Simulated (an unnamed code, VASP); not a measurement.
# Zr4F (F/Zr(0001)) in two plane-wave programs, part 2 of 2

One calculation is typed for both programs; each brings its own data sets and cutoff. How far apart do they land? The cell is taken from a series of runs on this material, whose earlier steps may have relaxed, scaled, displaced or heated it; both programs get it as it stands.

VASP 6.6.1 and the unnamed code.

So far. Step 4 (Comparison): The forces differ by 6.3 meV/Å r.m.s., which is 1.1 % of the r.m.s. force of 0.60 eV/Å (both taken over all components).

### Step 5. The unnamed code: relaxation, PBE

Level of this step: the unnamed code beside VASP: Kohn-Sham DFT, plane waves, PBE (unnamed code).

This run makes the geometry at which the two programs are then compared.

The cell is taken from a series of runs on this material, whose earlier steps may have relaxed, scaled, displaced or heated it; both programs get it as it stands.

File input.yaml:

```yaml
crystal:
  lattice:
    - [6.46, 0.0, 0.0]
    - [3.23, 5.5945241084, 0.0]
    - [0.0, 0.0, 27.1787878942]
  atoms:
    - { symbol: Zr, position: [0.3333333333, 0.3333333333, 0.3311405952] }
    - { symbol: Zr, position: [0.0, 0.0, 0.42579879] }
    - { symbol: Zr, position: [0.3333333333, 0.3333333333, 0.5241204666] }
    - { symbol: Zr, position: [0.0, 0.0, 0.6138836777] }
    - { symbol: Zr, position: [0.3333333333, 0.8333333333, 0.3311405952] }
    - { symbol: Zr, position: [0.0, 0.5, 0.42579879] }
    - { symbol: Zr, position: [0.3333333333, 0.8333333333, 0.5241204666] }
    - { symbol: Zr, position: [0.0, 0.5, 0.6138836777] }
    - { symbol: Zr, position: [0.8333333333, 0.3333333333, 0.3311405952] }
    - { symbol: Zr, position: [0.5, 0.0, 0.42579879] }
    - { symbol: Zr, position: [0.8333333333, 0.3333333333, 0.5241204666] }
    - { symbol: Zr, position: [0.5, 0.0, 0.6138836777] }
    - { symbol: Zr, position: [0.8333333333, 0.8333333333, 0.3311405952] }
    - { symbol: Zr, position: [0.5, 0.5, 0.42579879] }
    - { symbol: Zr, position: [0.8333333333, 0.8333333333, 0.5241204666] }
    - { symbol: Zr, position: [0.5, 0.5, 0.6138836777] }
    - { symbol: F, position: [0.1666666667, 0.1666666667, 0.6688594048] }
kpoints:
  mp_grid: { grid: [6, 6, 1] }
hamiltonian:
  xc: pbe
scf:
  occupations: { method: fermi_dirac, width: 0.1 }
  convergence: { dr2_threshold: 1.0e-08 }
efield:
  axis: 3
  dipole_correction: true
  ramp_position: 0.97
  ramp_width: 0.06
relax:
  f_tol: 0.02
  max_steps: 60
  constraints: [{ sites: [0, 1, 4, 5, 8, 9, 12, 13] }]
output:
  dos: { projected: true, e_range: [-8, 4] }
  write_potential: true
  write_density: true
  volumetric_format: npy
  elf: true
```

Run with:

```
$ dft run input.yaml --threads 4 --pin off --max-ram 16384MiB --backend cpu --events-out ev --progress --plain --runs-dir out
```

Numbers of over 12 decimals in the logs are rounded to 6 here.

Log:

```text
[...]
Crystal: 17 atoms, lattice volume = 982.258 Å³
Basis set: ecut = 420 eV, 19195 PW (Γ), exchange–correlation on 90×90×384 points (8 copies of the dense FFT grid, shifted against one another)
Bands: 120, of which v1, the nominal top of the filled ones, is band 100 counted from 1 (99 counted from 0)
Symmetry: 6 space group operations
[...]
- { symbol: Zr, position: [0.329986, 0.840028, 0.524261] }
    - { symbol: Zr, position: [-0.00310603, 0.506212, 0.615742] }
[...]
- { symbol: Zr, position: [0.833333, 0.833333, 0.331141] }
    - { symbol: Zr, position: [0.500000, 0.5, 0.425799] }
    - { symbol: Zr, position: [0.833333, 0.833333, 0.523609] }
    - { symbol: Zr, position: [0.500000, 0.5, 0.610375] }
    - { symbol: F, position: [0.166667, 0.166667, 0.660942] }
[key lines of the parts left out:]
SCF converged after 9 iterations
Free energy (F): -67745.275605 eV
Fermi energy:    3.000253 eV
Dipole field:    D = 0.010455 V/Å  (p = 0.056754 e·Å, saw-weighted, corrected)
Work function:   Φ+ = 3.8906 eV   Φ− = 4.1748 eV
```

Wall time 2.9 min (4 threads of Arm Neoverse V1, shared host); peak memory 2.8 GiB.

### Step 6. VASP: single point, PBE

The same cell, functional, mesh and smearing now go to VASP, with its own data sets and cutoff.

File INCAR:

```
SYSTEM = Zr16F
PREC = Accurate
ENCUT = 520
EDIFF = 1E-06
NELM = 120
ISMEAR = -1
SIGMA = 0.1
LREAL = .FALSE.
ALGO = Normal
GGA = PE
NBANDS = 123
LASPH = .TRUE.
LORBIT = 11
LWAVE = .FALSE.
LCHARG = .FALSE.
ISIF = 2
LDIPOL = .TRUE.
IDIPOL = 3
DIPOL = 0.5 0.5 0.485
LVHAR = .TRUE.
GGA_COMPAT = .FALSE.
NELMDL = -8
KPAR = 4
```

File POSCAR:

```
Zr16F
1.0
    6.4600000000      0.0000000000      0.0000000000
    3.2300000000      5.5945241084      0.0000000000
    0.0000000000      0.0000000000     27.1787878942
Zr F
16 1
Direct
    0.3333333068      0.3333333913      0.3311405952
    0.9999999734      0.0000000580      0.4257987900
    0.3333333068      0.3333333913      0.5241204669
    0.9999999734      0.0000000580      0.6138836678
    0.3333333068      0.8333333864      0.3311405952
    0.9999999734      0.5000000531      0.4257987900
    0.3333333068      0.8333333864      0.5241204669
    0.9999999734      0.5000000531      0.6138836678
    0.8333333019      0.3333333913      0.3311405952
    0.4999999686      0.0000000580      0.4257987900
    0.8333333019      0.3333333913      0.5241204669
    0.4999999686      0.0000000580      0.6138836678
    0.8333333052      0.8333333897      0.3311405952
    0.4999999718      0.5000000563      0.4257987900
    0.8333333052      0.8333333897      0.5241204669
    0.4999999718      0.5000000563      0.6138836678
    0.1666666385      0.1666667230      0.6688594087
```

File KPOINTS:

```
Automatic mesh
0
Gamma
6 6 1
0 0 0
```

Potentials, in the order of the species: Zr_sv and F (PBE family, release 64).

Run with:

```
$ mpirun -np 4 vasp_std
```

Log:

```text
[banner, memory and clock lines left out]
running    4 mpi-ranks, on    1 nodes
[...]
|                                                                             |
|               ----> ADVICE to this user running VASP <----                  |
|                                                                             |
|     You have a (more or less) 'large supercell' and for larger cells it     |
|     might be more efficient to use real-space projection operators.         |
|     Therefore, try LREAL= Auto in the INCAR file.                           |
|     Mind: For very accurate calculation, you might also keep the            |
|     reciprocal projection scheme (i.e. LREAL=.FALSE.).                      |
|                                                                             |

 LDA part: xc-table for (Slater+PW92), standard interpolation
 POSCAR, INCAR and KPOINTS ok, starting setup
[...]
entering main loop
       N       E                     dE             d eps       ncg     rms          rms(c)
DAV:   1     0.221584595300E+04    0.22158E+04   -0.10035E+05  2034   0.142E+03
DAV:   2     0.811741299787E+02   -0.21347E+04   -0.20885E+04  1983   0.441E+02
DAV:   3    -0.113629149230E+03   -0.19480E+03   -0.18906E+03  2612   0.969E+01
DAV:   4    -0.144179918249E+03   -0.30551E+02   -0.30177E+02  3028   0.352E+01
[...]
DAV:  37    -0.136288307318E+03   -0.24212E-05   -0.31893E-07  1228   0.985E-04    0.536E-04
DAV:  38    -0.136288308853E+03   -0.15350E-05   -0.76615E-08  1100   0.525E-04    0.409E-04
DAV:  39    -0.136288309409E+03   -0.55579E-06   -0.29765E-08  1028   0.343E-04
   1 F= -.13628831E+03 E0= -.13586984E+03  d E =-.836933E+00
```

Parts of OUTCAR (step 6):

```text
  Total       -5.7950904     -5.7950904     -6.4224433      0.0000000     -0.0000000      0.0000000
  in kB       -9.4524643     -9.4524643    -10.4757496      0.0000000     -0.0000000      0.0000000
  external PRESSURE =      -9.7935594 kB  Pullay stress =       0.0000000 kB

 POSITION                                       TOTAL-FORCE (eV/Angst)
 -----------------------------------------------------------------------------------
      3.23000      1.86484      9.00000         0.016912      0.009764      0.457839
      6.46000      0.00000     11.57269         0.029328      0.016933     -0.458231
      3.23000      1.86484     14.24496        -0.029289     -0.016910      0.049753
      6.46000      0.00000     16.68461        -0.086902     -0.050173      0.608273
      4.84500      4.66210      9.00000        -0.000000     -0.019528      0.457839
      8.07500      2.79726     11.57269         0.000000     -0.033865     -0.458231
      4.84500      4.66210     14.24496        -0.000000      0.033820      0.049753
      8.07500      2.79726     16.68461        -0.000000      0.100346      0.608273
      6.46000      1.86484      9.00000        -0.016912      0.009764      0.457839
      3.23000      0.00000     11.57269        -0.029328      0.016933     -0.458231
      6.46000      1.86484     14.24496         0.029289     -0.016910      0.049753
      3.23000      0.00000     16.68461         0.086902     -0.050173      0.608273
      8.07500      4.66210      9.00000        -0.000000     -0.000000      0.440075
      4.84500      2.79726     11.57269        -0.000000     -0.000000     -0.442423
[...]
-----------------------------------------------------------------------------------
    total drift:                                0.000014     -0.009637      0.000204

  FREE ENERGIE OF THE ION-ELECTRON SYSTEM (eV)
  ---------------------------------------------------
  free  energy   TOTEN  =      -136.2883094091 eV

  energy  without entropy=     -135.4513765217  energy(sigma->0) =     -135.86984297

[... 3 further parts left out ...]
[key lines of the parts left out:]
E-fermi :   1.0036
```

### Step 7. Side by side

Forces on 7 of the 17 atoms, those with the largest forces and the largest differences (eV/Å; atoms numbered as in POSCAR):

```csv
atom,"unnamed code x, y, z","VASP x, y, z"
Zr1,"0.017, 0.010, 0.459","0.017, 0.010, 0.458"
Zr4,"-0.073, -0.042, 0.614","-0.087, -0.050, 0.608"
Zr5,"0.000, -0.019, 0.459","0.000, -0.020, 0.458"
Zr8,"0.000, 0.084, 0.614","0.000, 0.100, 0.608"
Zr9,"-0.017, 0.010, 0.459","-0.017, 0.010, 0.458"
Zr12,"0.073, -0.042, 0.614","0.087, -0.050, 0.608"
F17,"0.000, 0.000, -1.309","0.000, 0.000, -1.284"
```

The forces differ by 5.5 meV/Å r.m.s., which is 1.8 % of the r.m.s. force of 0.30 eV/Å (both taken over all components).

### Step 8. Summary of results

* r.m.s. force difference (single point, PBE): 1.1 % of the r.m.s. force
* r.m.s. force difference (single point, PBE): 1.8 % of the r.m.s. force

The r.m.s. force difference is 1.8 % of the r.m.s. force (single point, PBE), within the 3 % picked in this series as the mark of a large difference. 2 further runs of this series are not shown here. How closely two codes agree says nothing of how well the functional describes the real material.

[Lines on the potential files, build, host, timing and source positions are cut from VASP's logs without a mark.]

[Logs are printed without paths, hosts, clocks, repeated set-up lines and the standing remarks that a program may print on its own settings, such as how far it seeks lower states.]

[Hosts, paths, dates, database ids (printed as entryN), source tags and the programs' standing remarks are cut or masked in the printed files.]
